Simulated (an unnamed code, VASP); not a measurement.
One calculation of TaO5, two programs

```
CELL_PARAMETERS angstrom
0.00000 3.17035 3.17035
3.17035 0.00000 3.17035
3.17035 3.17035 0.00000
ATOMIC_POSITIONS crystal
Ta 0.50000 0.50000 0.50000
O 0.37197 0.87601 0.87601
O 0.87601 0.87601 0.87601
O 0.25000 0.25000 0.25000
O 0.87601 0.87601 0.37197
O 0.87601 0.37197 0.87601
```

Change from the starting cell: species swapped into the HfNi5 type (F-43m, No. 216).

Alike in both runs: task relaxation of cell and atoms; functional PBE; k mesh 6 × 6 × 6; occupations gaussian, width 0.1 eV; no spin polarisation.

|  | VASP | unnamed code |
| --- | --- | --- |
| version | VASP 6.6.1 | unnamed code |
| potentials or method | VASP PAW PBE potentials, release 64 (Ta_pv, O) | scalar-relativistic, plane waves, PAW |
| plane-wave cutoff (eV) | 600 | 420 |
| valence electrons in the cell | 41 | 43 |

The unnamed code gave:

```
gap on the k mesh at the Fermi level, each at its own relaxed structure (eV) : none
relaxed volume (Å³/atom)                                                     : 8.19
relaxed cell length with the largest relative difference (Å)                 : 4.112
energy change over the relaxation (meV/atom)                                 : -352
```

Problem. What did VASP give for the same quantities?

Solution. gap on the k mesh at the Fermi level, each at its own relaxed structure (eV): none; relaxed volume (Å³/atom): 8.21; relaxed cell length with the largest relative difference (Å): 4.115; energy change over the relaxation (meV/atom): -356.

A gap of «none» marks a metal or a gap that the smearing closes. The two sets of potentials don't hold the same shells in valence.

Caveats: the volume moved by over 15 % (VASP); an odd number of electrons without spin polarisation forces a metal; a magnetic or distorted state may lie lower. The runs have no spin-orbit coupling, so splittings on Ta are missing.

Cost of the runs:

|  | VASP | unnamed code |
| --- | --- | --- |
| wall time | not given | 11 s |
| run on | 1 core | 1 thread |
| processor | Intel Xeon Platinum 8488C (Sapphire Rapids) | Intel Xeon 6975P-C (Granite Rapids) |
| launch command | `mpirun -np 1 vasp_std > vasp.out` | `dft run input.yaml --threads 1 --pin off --max-ram 2560MiB --backend cpu --events-out ev --progress --plain --runs-dir out` |

Each run was timed once on a shared host, so it is rough. The unnamed code's time covers its whole relaxation, of 8 steps. The unnamed code was a development build. These times show the scale of the cost.
